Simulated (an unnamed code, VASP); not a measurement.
## MoP2S2 (2H-MoS2 under blue phosphorene, AC): VASP beside the unnamed code

Wanted: the spread between two codes on one cell, functional and k mesh. Of the first pair: The structure shown is the start of the unnamed-code relaxation below; VASP solves that cell, so the two are compared at the walk's first step.

Calculated with the unnamed code; plane waves, with VASP 6.6.1 beside it; PBE with D3(BJ).

## 1. The starting structure

The cell holds 5 atoms: 2 S, 1 Mo and 2 P. Its edges and angles: a = 3.230 Å, b = 3.230 Å, c = 46.203 Å, α = 90.0°, β = 90.0°, γ = 120.0°. Vacuum lies along c.

## 2. The unnamed code: relaxation, PBE with D3(BJ)

The unnamed code runs on its default PAW (the set named soft_2) files.

The two programs are compared at the cell with which this relaxation starts, whose forces are those of its first step.

The input, input.yaml:

```yaml
crystal:
  lattice:
    - [3.23, 0.0, 0.0]
    - [-1.615, 2.7972620542, 0.0]
    - [0.0, 0.0, 46.2025977389]
  atoms:
    - { symbol: S, position: [0.3333333333, 0.6666666667, 0.4177254298] }
    - { symbol: Mo, position: [0.0, 0.0, 0.4530329439] }
    - { symbol: S, position: [0.3333333333, 0.6666666667, 0.488340458] }
    - { symbol: P, position: [0.3333333333, 0.6666666667, 0.5554362524] }
    - { symbol: P, position: [0.0, 0.0, 0.5822745702] }
  periodic: [true, true, false]
kpoints:
  mp_grid: { grid: [12, 12, 1] }
hamiltonian:
  xc: pbe
  dispersion: d3bj
scf:
  occupations: { method: fermi_dirac, width: 0.05 }
  convergence: { dr2_threshold: 1.0e-09 }
relax:
  f_tol: 0.004
  max_steps: 90
  cell: {}
output:
  write_potential: true
  write_density: true
  volumetric_format: npy
```

Command:

```sh
> dft run input.yaml --threads 2 --pin off --max-ram 4096MiB --backend cpu --events-out ev --progress --plain --runs-dir out
```

Numbers of over 12 decimals in the logs are rounded to 6 here.

What it wrote:

```text
Warning: relax.cell: scf.convergence.dr2_threshold = 1e-9 eV is looser than the 1.61367650337e-10 eV advised for a relaxation that steers and ends on the stress (1e-10 eV for each atom of the cell: 5, times the square of relax.cell.stress_2d_tol = 0.05 N/m over 17.6 Å (the atoms' height at the walk's start and 5 Å past either face), 2.840e-2 GPa, over a crystal's default 0.05). What an SCF threshold leaves in a stress goes as its square root, and in the free energy as the threshold itself, and one threshold admits the most on a small cell: [figures from the program's tests cut] Set scf.convergence.dr2_threshold to 1.61367650337e-10 eV or tighter. [rest of the remark cut]
Engine: dft, x86_64-unknown-linux-gnu
Pseudopotentials: kind: paw
Pseudopotential: S, paw, valence charge 6, recommended cutoff 420 eV (normal), S.paw
Pseudopotential: Mo, paw, valence charge 14, recommended cutoff 420 eV (normal), Mo.paw
Pseudopotential: P, paw, valence charge 5, recommended cutoff 420 eV (normal), P.paw
Functional definition: PBE
  parameter kappa = 0.804
  parameter beta = 0.066725
  exchange = pbe_x(kappa = kappa, mu = beta*pi^2/3)
  correlation = pbe_c(beta = beta)
Crystal: 5 atoms, lattice volume = 417.448 Å³
Basis set: ecut = 420 eV, 8303 PW (Γ), exchange–correlation on 48×48×640 points (8 copies of the dense FFT grid, shifted against one another)
Bands: 23, of which v1, the nominal top of the filled ones, is band 18 counted from 1 (17 counted from 0)
Symmetry: 6 space group operations
Space group: P3m1 (ITA 156), of the structure as read, at distance tolerance 7.5e-5 Å
k-points: 19 of 144 (time reversal used)
Non-local potential: S, projectors of the file, l = 0: 2, l = 1: 2, l = 2: 2
Non-local potential: Mo, projectors of the file, l = 0: 3, l = 1: 2, l = 2: 2, l = 3: 1
Non-local potential: P, projectors of the file, l = 0: 2, l = 1: 2, l = 2: 2
PAW form: soft (Blöchl's): semilocal exchange-correlation on the pseudo side does not see the compensation charge
PAW one-centre angular grid: S, 110 points (default); XC on 64 Gauss nodes
PAW one-centre angular grid: Mo, 590 points (default); XC on 64 Gauss nodes
PAW one-centre angular grid: P, 110 points (default); XC on 64 Gauss nodes
Initial density: superposition of atomic densities (neutral atoms: chi_scale 0, normalization atom), corrected by the library's trained network
Initial wavefunctions: pseudopotential atomic-orbital guess
Functional: x = pbe(κ = 0.804, μ = 0.219515), c = pbe(β = 0.066725)
SCF iter   1: F=—  HF=-8275.371925 eV  |F-HF|=—  |Δ(HF+E_count)|=         —  Δρ=2.11e-3  dr2=2.95e-2  ethr=1.77e-3  ⟨swp⟩=15.9  Hψ=4046  notcnv=0
preconditioner: auto → Resta (q_TF=auto, 1.813 Å⁻¹)  ε∞=2.5  [insulator: Δε(μ)=1.043 eV  Ē_g=7.811 eV  σ=0.050 eV  W_gap=1.00  n_scr=26 (ndim 8)  ℏωp=9.6 eV  f_vac=0.748  D(μ)=0.00/eV (n_scr^D=0)  ε∞_Penn≈2.5  vacuum switching on, ρ_ref=4.4e-3 e/Å³]
SCF iter   2: F=—  HF=-8275.376942 eV  |F-HF|=—  |Δ(HF+E_count)|=   5.02e-3  Δρ=1.43e-3  dr2=2.06e-2  ethr=8.20e-5  ⟨swp⟩=4.0  Hψ=1148  notcnv=0  defer=2
SCF iter   3: F=—  HF=-8275.376174 eV  |F-HF|=—  |Δ(HF+E_count)|=   7.68e-4  Δρ=9.13e-4  dr2=4.84e-3  ethr=5.72e-5  ⟨swp⟩=2.8  Hψ=711  notcnv=0  defer=2
SCF iter   4: F=—  HF=-8275.377519 eV  |F-HF|=—  |Δ(HF+E_count)|=   1.34e-3  Δρ=4.62e-4  dr2=5.48e-3  ethr=1.35e-5  ⟨swp⟩=3.3  Hψ=790  notcnv=0  defer=2
SCF iter   5: F=—  HF=-8275.377280 eV  |F-HF|=—  |Δ(HF+E_count)|=   2.38e-4  Δρ=1.33e-4  dr2=1.41e-4  ethr=1.35e-5  ⟨swp⟩=2.3  Hψ=535  notcnv=0  defer=2
SCF iter   6: F=—  HF=-8275.377318 eV  |F-HF|=—  |Δ(HF+E_count)|=   3.76e-5  Δρ=8.42e-5  dr2=6.12e-5  ethr=3.91e-7  ⟨swp⟩=3.6  Hψ=991  notcnv=0  defer=2
SCF iter   7: F=—  HF=-8275.377274 eV  |F-HF|=—  |Δ(HF+E_count)|=   4.37e-5  Δρ=2.66e-5  dr2=4.65e-6  ethr=1.70e-7  ⟨swp⟩=2.6  Hψ=683  notcnv=0  defer=2
SCF iter   8: F=—  HF=-8275.377277 eV  |F-HF|=—  |Δ(HF+E_count)|=   2.25e-6  Δρ=1.07e-5  dr2=7.83e-7  ethr=1.29e-8  ⟨swp⟩=3.3  Hψ=926  notcnv=0  defer=2
SCF iter   9: F=—  HF=-8275.377233 eV  |F-HF|=—  |Δ(HF+E_count)|=   4.39e-5  Δρ=3.03e-6  dr2=4.56e-8  ethr=2.18e-9  ⟨swp⟩=2.8  Hψ=800  notcnv=0  defer=2
SCF iter  10: F=—  HF=-8275.377233 eV  |F-HF|=—  |Δ(HF+E_count)|=   6.89e-8  Δρ=6.58e-7  dr2=2.02e-9  ethr=1.27e-10  ⟨swp⟩=3.1  Hψ=883  notcnv=0  defer=2
[...]
preconditioner: auto → Resta (q_TF=auto, 1.821 Å⁻¹)  ε∞=2.5  [insulator: Δε(μ)=1.462 eV  Ē_g=8.090 eV  σ=0.050 eV  W_gap=1.00  n_scr=26 (ndim 8)  ℏωp=9.7 eV  f_vac=0.737  D(μ)=0.00/eV (n_scr^D=0)  ε∞_Penn≈2.5  vacuum switching on, ρ_ref=4.7e-3 e/Å³]
SCF iter   2: F=—  HF=-8275.626948 eV  |F-HF|=—  |Δ(HF+E_count)|=   2.48e-5  Δρ=8.97e-6  dr2=4.96e-7  ethr=2.67e-9  ⟨swp⟩=3.1  Hψ=765  notcnv=0
SCF iter   3: F=—  HF=-8275.626948 eV  |F-HF|=—  |Δ(HF+E_count)|=   6.22e-9  Δρ=7.12e-6  dr2=4.96e-7  ethr=1.38e-9  ⟨swp⟩=3.3  Hψ=858  notcnv=0
SCF iter   4: F=—  HF=-8275.626948 eV  |F-HF|=—  |Δ(HF+E_count)|=   5.09e-8  Δρ=1.46e-6  dr2=3.09e-8  ethr=1.38e-9  ⟨swp⟩=2.2  Hψ=561  notcnv=0
SCF iter   5: F=—  HF=-8275.626948 eV  |F-HF|=—  |Δ(HF+E_count)|=  1.66e-10  Δρ=8.96e-7  dr2=3.72e-9  ethr=8.57e-11  ⟨swp⟩=3.5  Hψ=910  notcnv=0
SCF iter   6: F=—  HF=-8275.626948 eV  |F-HF|=—  |Δ(HF+E_count)|=  7.06e-10  Δρ=3.41e-7  dr2=1.99e-9  ethr=2.78e-12  ⟨swp⟩=11.9  Hψ=3677  notcnv=0
SCF iter   7: F=-8275.626948 eV  HF=-8275.626948 eV  |F-HF|=8.73e-11  |Δ(HF+E_count)|=  1.51e-10  Δρ=1.47e-7  dr2=8.95e-11  ethr=2.78e-12  ⟨swp⟩=8.5  Hψ=3125  notcnv=0
SCF 8 converged in 7 iterations: F = -8275.626948 eV  dr2 = 8.95e-11
relax step   8: F+E_penalty+E_count = -8275.62694779 eV  Δ(F+E_penalty+E_count) = -7.891e-7 eV  max|allowed force component| = 1.575e-3 eV/Å  Δτ_max = 0.0005 Å  P = -0.017 N/m  Ω = 406.543 Å³  fix = [c, alpha, beta]  reactions: c -0.000 N/m  (7 SCF iters, accepted)
iter 1 solved again at ethr=9.50e-8 eV; its pass at ethr=3.10e-3 eV (dr2=3.42e-5 eV) is discarded
SCF iter   1: F=—  HF=-8275.627010 eV  |F-HF|=—  |Δ(HF+E_count)|=         —  Δρ=6.34e-7  dr2=2.82e-9  ethr=9.50e-8  ⟨swp⟩=6.7  Hψ=6644  notcnv=0
eigensolver tolerance schedule: the retry pair's looser diagonalisation over-reported the residual by 12108.49 of it (diagonalisation noise at 0.59 of the residual, at the tolerance the schedule requests for it); recorded, not acted on — ethr = c·dr2/N_el stays at c = 1.0e-1
SCF iter   2: F=—  HF=-8275.626948 eV  |F-HF|=—  |Δ(HF+E_count)|=   6.22e-5  Δρ=4.94e-7  dr2=3.79e-9  ethr=7.84e-12  ⟨swp⟩=6.5  Hψ=1961  notcnv=0
SCF iter   3: F=-8275.626948 eV  HF=-8275.626948 eV  |F-HF|=1.44e-10  |Δ(HF+E_count)|=  2.89e-10  Δρ=3.09e-7  dr2=5.21e-10  ethr=2.78e-12  ⟨swp⟩=15.4  Hψ=4306  notcnv=0
SCF 9 converged in 3 iterations: F = -8275.626948 eV  dr2 = 5.21e-10
relax step   9: F+E_penalty+E_count = -8275.62694779 eV  Δ(F+E_penalty+E_count) = +1.528e-10 eV  max|allowed force component| = 1.572e-3 eV/Å  Δτ_max = 0.0000 Å  P = -0.017 N/m  Ω = 406.543 Å³  fix = [c, alpha, beta]  reactions: c -0.000 N/m  stress off target by 1.71e-2 N/m on what of the cell is left free  SCF on the basis re-selected at this cell (its energy is not comparable with the rows above)  (3 SCF iters)
basis re-selected at this cell: Δ(F+E_penalty+E_count) = +1.528e-10 eV, ΔP = -0.000 N/m vs the last step (what re-selecting the basis moved, of the pressure what is left beyond the Pulay correction that the steps carried, after the strain that the cell walked since its last selection, with what the two solves' SCF thresholds leave and, on support functions, any second-order correction that the steps lacked; it is no  [...]
WARN: The output density's exchange-correlation potential varies sharply where the density is thin. Do not read a vacuum level from v_tot or v_xc, or from such a field of the output density. On a cell that repeats whose density bears no net charge and no dipole along the vacuum's axis use v_es (v_loc + v_h of the components); under efield.dipole_correction with no amplitude use v_es + v_field, which holds any externa [...]
SCF converged after 3 iterations
Free energy (F): -8275.626948 eV
Harris-Foulkes:  -8275.626948 eV  (|F-HF|=1.44e-10)
Internal energy: -8275.626948 eV  (E = F + TS)
E sigma→0 (E₀):  -8275.626948 eV
Entropy (-TS):   -0.000000 eV (-0.000 meV/atom)
Fermi energy:    -5.024298 eV
--- Per-component energies (eV) ---
  E_band       = -690.344587
  E_kinetic    = 796.042669
  E_local      = -113701.372716  (includes V_loc(G=0)·N_el)
  E_nonlocal   = 267.369836
  E_hartree    = 56320.854065
  E_xc         = -500.886564
  E_vxc        = -525.659909  (∫ρ·V_xc dr)
  E_paw        = -5540.247169  (= ΣΔE_a)
  E_vpaw       = -168.430986  (= ΣTr[D̂ρ^β])
  E_aug_tail   = 0.000048  (compensation charges beyond the density's cutoff)
  E_ewald      = 54084.179435
  E_disp       = -1.566552  (pairwise vdW)
  E_smearing   = -0.000000  (= −TS)
  E_closure    = -0.000000  (closes the sum)
  Σ components = -8275.626948   (vs F -8275.626948, Δ=0.00e0)
--- Forces (eV/Å), atoms counted from 1 ---
  atom   1  S      0.00000000    -0.00000000     0.00157203
  atom   2  Mo     0.00000000    -0.00000000    -0.00044489
  atom   3  S      0.00000000    -0.00000000    -0.00128589
  atom   4  P      0.00000000     0.00000000     0.00090997
  atom   5  P      0.00000000    -0.00000000    -0.00075209
  max |Σ_I F_I| component: 8.62e-7 eV/Å
--- 2D stress c σ (N/m, compression-positive) ---
       -0.017089      -0.000000      -0.000000
       -0.000000      -0.017089      -0.000000
       -0.000000      -0.000000      -0.000000
  P = ½ c Tr σ = -0.0171 N/m
--- Band table (eV; the first three rows and the last of 19) ---
  k-point 0: bands = [... 14 lower, -6.7479, -5.9492, -5.9492, -5.7446, -3.1647, -3.1647, -2.9005, -2.9005, ... 1 higher]
  k-point 1: bands = [... 14 lower, -6.8952, -6.6300, -6.2317, -5.8021, -3.2938, -3.1625, -3.0169, -2.9842, ... 1 higher]
  k-point 2: bands = [... 14 lower, -7.1584, -6.8287, -6.5079, -6.0309, -3.5734, -3.3401, -3.2866, -2.9503, ... 1 higher]
  k-point 18: bands = [... 14 lower, -8.2499, -7.9825, -7.7742, -5.9411, -4.2829, -4.2569, -2.8216, -2.3914, ... 1 higher]
  the weakly bound empty levels are not read free of the cell's end (no_gap_told)
--- Relaxed structure (7 steps of the walk, 7 accepted, 2 SCFs on fresh bases) ---
  F+E_penalty+E_count = -8275.62694779 eV   max|allowed force component| = 1.572e-3 eV/Å   (the final SCF, on the basis selected at the relaxed cell)
  cell:  # Å, volume = 406.5429 Å³
    - [3.187533, 0.0, 0]
    - [-1.593766, 2.760484, 0]
    - [0, 0, 46.2025977389]
  atoms:
    - { symbol: S, position: [0.333333, 0.666667, 0.415131] }
    - { symbol: Mo, position: [-1.1154501321361063e-17, -2.442490654511388e-17, 0.448819] }
    - { symbol: S, position: [0.333333, 0.666667, 0.482480] }
    - { symbol: P, position: [0.333333, 0.666667, 0.561549] }
    - { symbol: P, position: [1.7353167349013654e-17, -2.442490654511384e-17, 0.588831] }
```

Elapsed: 3.5 min, on 2 threads of Intel Xeon at 2.50GHz (Skylake/Cascade Lake), shared host; peak memory 0.67 GiB.

## 3. VASP: single point, PBE with D3(BJ), start cell, pair 1

The same cell, functional, mesh and smearing now go to VASP, with its own data sets.

Lines of VASP's logs that name or quote its potential files are left out.

The input, INCAR:

```
SYSTEM = MoP2S2
PREC = Accurate
ENCUT = 400
EDIFF = 1E-06
NELM = 120
ISMEAR = -1
SIGMA = 0.05
LREAL = .FALSE.
ALGO = Normal
GGA = PE
IVDW = 12
NBANDS = 24
LASPH = .TRUE.
LORBIT = 11
LWAVE = .FALSE.
LCHARG = .FALSE.
ISIF = 2
LDIPOL = .TRUE.
IDIPOL = 3
DIPOL = 0.5 0.5 0.499
LVHAR = .TRUE.
GGA_COMPAT = .FALSE.
EFERMI = MIDGAP
NELMDL = -8
KPAR = 2
```

The input, POSCAR:

```
MoP2S2
1.0
    3.2300000000      0.0000000000      0.0000000000
   -1.6150000000      2.7972620000      0.0000000000
    0.0000000000      0.0000000000     46.2025980000
S Mo P
2 1 2
Direct
    0.3333333333      0.6666666667      0.4177254275
    0.3333333333      0.6666666667      0.4883404609
    0.0000000000      0.0000000000      0.4530329442
    0.3333333333      0.6666666667      0.5554362549
    0.0000000000      0.0000000000      0.5822745725
```

The input, KPOINTS:

```
Automatic mesh
0
Gamma
12 12 1
0 0 0
```

Potentials, in the order of the species: S, Mo_sv and P (PBE family, release 64).

Command:

```sh
> mpirun -np 2 vasp_std
```

What it wrote:

```text
[banner, memory and clock lines left out]
running    2 mpi-ranks, on    1 nodes
 distrk:  each k-point on    1 cores,    2 groups
 distr:  one band on    1 cores,    1 groups

 POSCAR found type information on POSCAR S MoP
 POSCAR found :  3 types and       5 ions
 LDA part: xc-table for (Slater+PW92), standard interpolation
 POSCAR, INCAR and KPOINTS ok, starting setup
 FFT: planning ... GRIDC
 FFT: planning ... GRID_SOFT
 FFT: planning ... GRID
 WAVECAR not read
 entering main loop
       N       E                     dE             d eps       ncg     rms          rms(c)
DAV:   1     0.214537154598E+03    0.21454E+03   -0.14215E+04  1216   0.896E+02
DAV:   2    -0.945164733279E+01   -0.22399E+03   -0.21791E+03  1360   0.204E+02
DAV:   3    -0.334980514663E+02   -0.24046E+02   -0.23891E+02  1184   0.661E+01
DAV:   4    -0.339902207133E+02   -0.49217E+00   -0.48863E+00  1248   0.112E+01
DAV:   5    -0.340056115591E+02   -0.15391E-01   -0.15372E-01  1216   0.185E+00
DAV:   6    -0.340061173402E+02   -0.50578E-03   -0.50567E-03  1368   0.304E-01
DAV:   7    -0.340061297818E+02   -0.12442E-04   -0.12441E-04  1256   0.377E-02
DAV:   8    -0.340061299918E+02   -0.21001E-06   -0.21003E-06  1112   0.494E-03    0.214E+01
DAV:   9    -0.329209992086E+02    0.10851E+01   -0.94424E+00   976   0.201E+01    0.104E+01
DAV:  10    -0.326807274608E+02    0.24027E+00   -0.71958E+00   992   0.171E+01    0.627E+00
DAV:  11    -0.322306917593E+02    0.45004E+00   -0.12250E+00   968   0.770E+00    0.223E+00
DAV:  12    -0.322442774534E+02   -0.13586E-01   -0.14263E-01  1160   0.211E+00    0.123E+00
DAV:  13    -0.322308629699E+02    0.13414E-01   -0.36526E-02  1000   0.134E+00    0.307E-01
DAV:  14    -0.322309545057E+02   -0.91536E-04   -0.36632E-03  1144   0.339E-01    0.147E-01
[...]
DAV:  22    -0.322309887046E+02   -0.89817E-05   -0.56795E-07   784   0.328E-03    0.228E-03
DAV:  23    -0.322310037690E+02   -0.15064E-04   -0.21633E-07   600   0.215E-03    0.129E-03
DAV:  24    -0.322310166397E+02   -0.12871E-04   -0.55727E-07   728   0.184E-03    0.116E-03
DAV:  25    -0.322310239714E+02   -0.73317E-05   -0.11807E-07   568   0.156E-03    0.430E-04
DAV:  26    -0.322310274916E+02   -0.35202E-05   -0.12585E-07   688   0.103E-03    0.577E-04
DAV:  27    -0.322310286835E+02   -0.11919E-05   -0.13529E-08   512   0.582E-04    0.278E-04
DAV:  28    -0.322310298841E+02   -0.12006E-05   -0.20076E-08   520   0.440E-04    0.166E-04
DAV:  29    -0.322310306206E+02   -0.73644E-06   -0.11170E-08   488   0.309E-04
   1 F= -.33819885E+02 E0= -.33819884E+02  d E =-.110770E-05
```

(Part 1 of 2 ends here.)

[Lines on the potential files, build, host, timing and source positions are cut from VASP's logs without a mark.]

[Logs are printed without paths, hosts, clocks, repeated set-up lines and the standing remarks that a program may print on its own settings, such as how far it seeks lower states.]

[Hosts, paths, dates, database ids (printed as entryN), source tags and the programs' standing remarks are cut or masked in the printed files.]

[VASP runs that did not converge can be left out without a line of their own.]
